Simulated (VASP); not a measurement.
# Rb: Rb into a neighbouring Rb vacancy

How hard is this move in Rb: Rb into a neighbouring Rb vacancy? Both ends are relaxed first, then a band of images between them.

Method: PBEsol; plane waves and PAW (Rb_pv), in VASP 6.6.1.

Report form: the programs' logs are mostly left out.

## (1) The host crystal

The structure is cubic, space group Im-3m (No. 229). Conventional cell: a = 5.590 Å, b = 5.590 Å, c = 5.590 Å, α = 90.00°, β = 90.00°, γ = 90.00°. Nearest to Rb lie 8 Rb at 4.84 Å.

As a file:

```cif
data_structure
_symmetry_space_group_name_H-M 'P 1'
_symmetry_Int_Tables_number 1
_cell_length_a 4.8411
_cell_length_b 4.8411
_cell_length_c 4.8411
_cell_angle_alpha 109.471
_cell_angle_beta 109.471
_cell_angle_gamma 109.471
_cell_volume 87.34
loop_
_atom_site_label
_atom_site_type_symbol
_atom_site_fract_x
_atom_site_fract_y
_atom_site_fract_z
_atom_site_occupancy
Rb1 Rb 0.00000 0.00000 0.00000 1
```

## (2) Relax the host

The later steps need the crystal at this functional's own lattice; a raised cutoff keeps the stress reliable while the cell changes.

INCAR

```
SYSTEM = Rb
PREC = Accurate
ENCUT = 350
EDIFF = 1E-06
NELM = 120
ISMEAR = 1
SIGMA = 0.15
LREAL = .FALSE.
ALGO = Normal
GGA = PS
NBANDS = 9
LORBIT = 11
LWAVE = .FALSE.
LCHARG = .FALSE.
KPAR = 6
IBRION = 2
NSW = 40
ISIF = 3
EDIFFG = -0.02
POTIM = 0.4
```

POSCAR

```
Rb
1.0
   -2.7950000000      2.7950000000      2.7950000000
    2.7950000000     -2.7950000000      2.7950000000
    2.7950000000      2.7950000000     -2.7950000000
Rb
1
Direct
    0.0000000000      0.0000000000      0.0000000000
```

KPOINTS

```
Automatic mesh
0
Gamma
8 8 8
0 0 0
```

PAW data sets: Rb_pv (PBE family, release 64).

Launch:

```sh
mpirun -np 6 vasp_std
```

The job ended after 2 s (6 MPI ranks of Intel Xeon 6975P-C (Granite Rapids), shared host; peak memory 0.95 GiB; 8.7 s of CPU time).

This run has no spin polarisation. Its electron count is odd, so without a moment it is a metal by construction. The k-mesh is coarse for a metal. The PAW data sets were made with PBE, which is usual practice but a small mismatch for other functionals. The run keeps the 48 symmetry operations of its start, so it cannot find a distortion of lower symmetry.

Little changed from the start: no atom moved by 0.005 Å and no cell edge by 0.1 %.

Numbers from this step:

```
electronic cycles                               : 10
electrons                                       : 7
free energy (TOTEN)                             : -0.9990 eV
energy at zero smearing                         : -0.9980 eV
Fermi energy                                    : -1.083 eV
labelled metallic, from the levels on this mesh : yes
```

The start already met the threshold, so nothing moved.

## (3) Relax the start

System of this step: Rb. The cell holds 53 atoms: 53 Rb. Its edges and angles: a = 16.770 Å, b = 16.770 Å, c = 16.770 Å, α = 90.0°, β = 90.0°, γ = 90.0°. It derives from Rb. Nearest the centre at fractional (0.083, 0.083, 0.083): Rb5 at 2.40 Å, Rb11 at 4.59 Å, Rb1 at 4.63 Å, Rb4 at 4.64 Å, Rb3 at 4.65 Å, Rb28 at 4.66 Å, Rb33 at 4.66 Å, Rb37 at 6.07 Å.

A path needs two true minima; the start is relaxed with symmetry off.

INCAR

```
SYSTEM = Rb
PREC = Normal
ENCUT = 280
EDIFF = 1E-05
NELM = 120
ISMEAR = 1
SIGMA = 0.15
LREAL = Auto
ALGO = Fast
GGA = PS
NBANDS = 222
LORBIT = 11
LWAVE = .FALSE.
LCHARG = .FALSE.
NCORE = 6
IBRION = 2
NSW = 60
ISIF = 2
EDIFFG = -0.05
POTIM = 0.4
MAXMIX = 40
ISYM = 0
```

POSCAR

```
Rb
1.0
   16.7700000000      0.0000000000      0.0000000000
    0.0000000000     16.7700000000      0.0000000000
    0.0000000000      0.0000000000     16.7700000000
Rb
53
Direct
    0.3337454790      0.0009798666      0.0003940812
    0.6651125138      0.0010797327      0.0005323489
   -0.0006403736      0.3340263781      0.0004347912
    0.0003507841      0.0000338965      0.3339853464
    0.1657883673      0.1664723793      0.1660916884
    0.3340475208      0.3333807061     -0.0003487856
    0.3324008247     -0.0003067290      0.3333430437
    0.4996713144      0.1682099748      0.1678672920
    0.6634333185      0.3310804851     -0.0002084342
    0.6661631599      0.0002547919      0.3335925127
    0.8358590802      0.1653404642      0.1662163328
    0.0024362214      0.6674379285      0.0007907733
   -0.0006130070      0.3313678292      0.3335330527
    0.1667966775      0.4985362528      0.1658518466
    0.3332474136      0.6655399504     -0.0001171973
    0.0001138736      0.0000424404      0.6660628603
    0.1673747741      0.1677294776      0.5003826456
    0.3323575071      0.3342059061      0.3327353130
    0.5010484921      0.4987217801      0.1677572656
    0.6666427389      0.6651774015     -0.0003743583
    0.3333978560      0.0003253325      0.6654953034
    0.4986793404      0.1669046924      0.4994433517
    0.6669475321      0.3342391407      0.3313669799
    0.8336367181      0.5014605211      0.1663118344
    0.6656996845      0.0008971304      0.6669689285
    0.8344017687      0.1662549604      0.4982327749
   -0.0001311995      0.6661349694      0.3342579890
    0.1668975944      0.8313883730      0.1652413082
    0.0010540120      0.3341440250      0.6659031087
    0.1666654159      0.5005313936      0.5005586217
    0.3343783449      0.6669725530      0.3332202405
    0.4996912963      0.8345924183      0.1639822847
    0.1665013055      0.1667060228      0.8316334538
    0.3337302488      0.3325566118      0.6676952234
    0.4998502181      0.5007980361      0.5014536000
    0.6671233508      0.6656222765      0.3315273481
    0.8354244294      0.8332006056      0.1658454801
    0.5001720418      0.1664383884      0.8343496031
    0.6667071296      0.3333497311      0.6658144547
    0.8338933430      0.4987670045      0.5007941436
    0.8351507901      0.1648483172      0.8303920939
    0.0007356932      0.6697053045      0.6654729579
    0.1651750796      0.8340357411      0.4989973505
    0.1660631778      0.4995848331      0.8339678021
    0.3328499673      0.6669980714      0.6664561321
    0.4989926403      0.8329519066      0.4988665478
    0.5000077698      0.4986596706      0.8320299411
    0.6684042479      0.6666032389      0.6666023828
    0.8339433946      0.8328314168      0.4997274474
    0.8338403682      0.5003368108      0.8319507492
    0.1676605160      0.8326291771      0.8320738474
    0.4989260882      0.8328675666      0.8352740611
    0.8319313823      0.8335242407      0.8307837515
```

KPOINTS

```
Automatic mesh
0
Gamma
1 1 1
0 0 0
```

Launch:

```sh
mpirun -np 6 vasp_gam
```

Run time: 41 s. Hardware: 6 MPI ranks; peak memory 1.6 GiB.

The steps of the relaxation:

| step | energy less that of the first step (eV) | largest force (eV/Å) |
| --- | --- | --- |
| 1 | 0.0000 | 0.0597 |
| 2 | -0.0012 | 0.0565 |
| 3 | -0.0048 | 0.0550 |
| 4 | -0.0116 | 0.0503 |
| 5 | -0.0238 | 0.0466 |

The atoms that moved most (Å):

| atom | dx | dy | dz | length |
| --- | --- | --- | --- | --- |
| Rb53 | 0.025 | 0.020 | 0.039 | 0.051 |
| Rb51 | -0.022 | 0.029 | 0.027 | 0.046 |
| Rb33 | -0.021 | -0.021 | 0.032 | 0.044 |
| Rb41 | 0.015 | -0.011 | 0.036 | 0.040 |
| Rb28 | -0.019 | 0.033 | -0.012 | 0.040 |
| Rb5 | -0.019 | -0.025 | -0.024 | 0.040 |
| Rb37 | 0.012 | 0.028 | -0.024 | 0.039 |
| Rb11 | 0.010 | -0.022 | -0.029 | 0.038 |

This step gave:

| Property | Result |
| --- | --- |
| electronic cycles | 30 |
| electrons | 371 |
| free energy (TOTEN) | -54.7643 eV |
| energy at zero smearing | -54.7633 eV |
| Fermi energy | -1.206 eV |

The run ended after 5 ionic steps, 0.024 eV below its first step, once the forces on the free atoms met EDIFFG = -0.05.

## (4) Relax the end

The end state is relaxed in the same way, so that both ends share their errors.

INCAR is that of step 3.

POSCAR

```
Rb
1.0
   16.7700000000      0.0000000000      0.0000000000
    0.0000000000     16.7700000000      0.0000000000
    0.0000000000      0.0000000000     16.7700000000
Rb
53
Direct
    0.3333314646      0.0010728282     -0.0002822461
    0.6659160943      0.0002761014      0.0008350051
    0.0007914819      0.3356857171      0.0002494543
   -0.0007065117     -0.0001502435      0.3332468711
    0.0001296808     -0.0000358113      0.0002074728
    0.3313406678      0.3343227536     -0.0006854374
    0.3319342174      0.0007605858      0.3349043840
    0.5005879883      0.1668588662      0.1655548953
    0.6700913147      0.3343831349     -0.0013587295
    0.6657368660      0.0001037320      0.3314791519
    0.8335344429      0.1661191753      0.1681291242
    0.0011474713      0.6634331718      0.0000497347
   -0.0019290012      0.3346566941      0.3335338173
    0.1673206982      0.4987297260      0.1688472633
    0.3357424846      0.6653968145      0.0004446215
   -0.0008029844     -0.0000281096      0.6651572606
    0.1688934354      0.1655108176      0.4996468887
    0.3339314048      0.3325610487      0.3330479279
    0.4993277998      0.4998408339      0.1652706707
    0.6661443196      0.6664199250     -0.0003980036
    0.3334009421     -0.0003495554      0.6675649510
    0.4996145547      0.1665036976      0.4992071779
    0.6660387420      0.3318252918      0.3339520392
    0.8319707596      0.4991104873      0.1670951040
    0.6671467780     -0.0004771792      0.6642584785
    0.8338348399      0.1669762236      0.4983155859
    0.0009186906      0.6658305310      0.3319902348
    0.1667808357      0.8331204884      0.1669083173
   -0.0019150245      0.3354946095      0.6659479325
    0.1648304600      0.5007380348      0.4995768585
    0.3337207614      0.6662616477      0.3332620866
    0.5002931101      0.8324428707      0.1674761355
    0.1661062611      0.1656294727      0.8334252026
    0.3338640921      0.3330601319      0.6656380206
    0.5007391599      0.4979006216      0.4987705854
    0.6667138019      0.6650434593      0.3333667194
    0.8332679032      0.8344051756      0.1655756824
    0.4992535402      0.1670640211      0.8304024286
    0.6703637953      0.3325001184      0.6657962612
    0.8343603190      0.4999524963      0.4978778430
    0.8340810106      0.1676867953      0.8327967247
   -0.0003358382      0.6672462548      0.6655828501
    0.1671894915      0.8335710179      0.4991950714
    0.1650064379      0.4997309412      0.8322892996
    0.3345276210      0.6668385038      0.6675993853
    0.5001605509      0.8336468707      0.4990661909
    0.5007967173      0.5021284416      0.8329639981
    0.6659597203      0.6664784297      0.6660926890
    0.8324967450      0.8334981438      0.4996530501
    0.8350493424      0.5000002405      0.8337196326
    0.1678020535      0.8329746501      0.8350467937
    0.4992454452      0.8323693170      0.8328965211
    0.8331965207      0.8316621130      0.8332914791
```

KPOINTS is that of step 3.

Launch:

```sh
mpirun -np 6 vasp_gam
```

The job ended after 41 s (6 MPI ranks; peak memory 1.6 GiB; 4 min of CPU time).

Relaxation path:

| step | energy less that of the first step (eV) | largest force (eV/Å) |
| --- | --- | --- |
| 1 | 0.0000 | 0.0605 |
| 2 | -0.0012 | 0.0578 |
| 3 | -0.0049 | 0.0558 |
| 4 | -0.0117 | 0.0527 |
| 5 | -0.0238 | 0.0451 |

The atoms that moved most (Å):

| atom | dx | dy | dz | length |
| --- | --- | --- | --- | --- |
| Rb13 | 0.033 | -0.032 | -0.023 | 0.051 |
| Rb3 | 0.019 | -0.036 | 0.024 | 0.048 |
| Rb7 | -0.012 | 0.018 | -0.038 | 0.044 |
| Rb4 | 0.026 | 0.020 | -0.022 | 0.040 |
| Rb18 | -0.024 | -0.020 | -0.022 | 0.039 |
| Rb5 | 0.020 | 0.022 | 0.021 | 0.037 |
| Rb1 | -0.018 | 0.018 | 0.026 | 0.036 |
| Rb6 | -0.012 | -0.027 | 0.018 | 0.035 |

This step gave:

- free energy (TOTEN): -54.7623 eV
- energy at zero smearing: -54.7619 eV

The run ended after 5 ionic steps, 0.024 eV below its first step, once the forces on the free atoms met EDIFFG = -0.05.

[end of part 1 of 2]

[Lines on the potential files, build, host, timing and source positions are cut from VASP's logs without a mark.]

[Logs are printed without paths, hosts, clocks, repeated set-up lines and the standing remarks that a program may print on its own settings, such as how far it seeks lower states.]

[Hosts, paths, dates, database ids (printed as entryN), source tags and the programs' standing remarks are cut or masked in the printed files.]

[Runs that stopped without an error message from VASP are left out.]
